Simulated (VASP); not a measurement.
Al32HO48F, 82 atoms in the cell. The cell holds a slab with vacuum, 82 atoms: a = 9.518 Å, b = 9.518 Å, c = 23.672 Å, α = 90.00°, β = 90.00°, γ = 120.00°. The cell was built by a generator and needn't be a form met in nature.

```yaml
Program: VASP 6.6.1
Task: relaxation of the atoms
Functional: PBE
Dispersion: D3(BJ)
Potentials_or_basis: VASP PAW PBE potentials, release 64 (Al, O, F, H)
Cutoff: 400 eV
k_mesh: 1 × 1 × 1
Occupations: gaussian, width 0.05 eV
Spin: no spin polarisation
Atoms_held_fixed_from_0: "[0, 5, 6, 32, 33, 34, 8, 13, 14, 44, 45, 46, 16, 21, 22, 56, 57, 58, 24, 29, 30, 68, 69, 70]"
Further_INCAR_settings: LREAL = Auto; ALGO = Fast; EDIFF = 1e-06; ISYM = 0; IBRION = 2; EDIFFG = -0.03; NSW = 120
```

Potentials or basis: VASP PAW PBE potentials, release 64 (Al, O, F, H).

Command:

```sh
$ cat potpaw_PBE.64/Al/POTCAR potpaw_PBE.64/O/POTCAR potpaw_PBE.64/F/POTCAR potpaw_PBE.64/H/POTCAR > POTCAR
$ mpirun -np 1 vasp_gam > vasp.out
```

Hardware: 1 × NVIDIA H100 80GB with 1 thread of AMD EPYC 7R13 Processor (Zen 3) (shared host).

Problem. How long does it take, and how much memory?

Solution. It took 61 min on 1 × NVIDIA H100 80GB with 1 thread of AMD EPYC 7R13 Processor (Zen 3), with other jobs on the host, peak memory 1.9 GiB. Counts: scf iterations 615, k points 1, ion steps 50.
